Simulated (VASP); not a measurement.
Crystal: SiP2.

```
Si P
1.0
    -2.20802    2.20802    3.14626
     2.20802   -2.20802    3.14626
     2.20802    2.20802   -3.14626
Si P
1 2
Direct
  0.50000 0.50000 0.00000
  0.50000 0.00000 0.50000
  0.00000 0.50000 0.50000
```

The cell was built by a generator and needn't be a form met in nature.

```yaml
Program: VASP 6.6.1
Task: relaxation of cell and atoms
Functional: PBE
Potentials_or_basis: VASP PAW PBE potentials, release 64 (Si, P)
Cutoff: 520 eV
k_mesh: 7 × 7 × 7
Occupations: gaussian, width 0.15 eV
Spin: no spin polarisation
```

At the start: pressure 2.6 GPa; volume 20.45 Å³/atom.

Problem. How do energy, volume and symmetry change on relaxing?

Solution. Over 14 steps the energy falls by 330.9 meV/atom and the volume is 17.63 Å³/atom (-13.8 %); space group I4/mmm (No. 139, to 0.05 Å).

Step by step:
| step | energy change (eV) | largest force (eV/Å) | pressure (GPa) | volume (Å³) |
| --- | --- | --- | --- | --- |
| 1 | 0.0000 | 0.0000 | 2.59 | 61.36 |
| 2 | -0.1501 | 0.0000 | -3.78 | 64.23 |
| 3 | -0.1567 | 0.0000 | -4.76 | 64.81 |
| 4 | -0.3420 | 0.0000 | -5.50 | 62.58 |
| 5 | -0.8828 | 0.0000 | -4.71 | 56.77 |
| 6 | 3.7635 | 0.0000 | 60.90 | 43.21 |
| 7 | -0.9272 | 0.0000 | -4.00 | 56.07 |
| 8 | -0.9820 | 0.0000 | -1.22 | 53.65 |
| 9 | -0.9840 | 0.0000 | -1.65 | 54.05 |
| 10 | -0.9832 | 0.0000 | -1.93 | 54.29 |
| 11 | -0.9913 | 0.0000 | -0.17 | 52.91 |
| 12 | -0.9916 | 0.0000 | -0.37 | 53.12 |
| 13 | -0.9916 | 0.0000 | -0.43 | 53.18 |
| 14 | -0.9928 | 0.0000 | -0.12 | 52.90 |

Final structure:
```
Si P
1.0
    -2.37531    2.37531    2.34402
     2.37531   -2.37531    2.34402
     2.37531    2.37531   -2.34402
Si P
1 2
Cartesian
  0.0000 0.0000 2.3440
  0.0000 2.3753 0.0000
  2.3753 0.0000 0.0000
```

Cost: the PBE cell relaxation behind this (3 atoms in its input) needed 73 s on one MPI rank of Intel Xeon Platinum 8488C (Sapphire Rapids). Command: `mpirun -np 1 vasp_std > vasp.out`. The host was shared with other jobs.
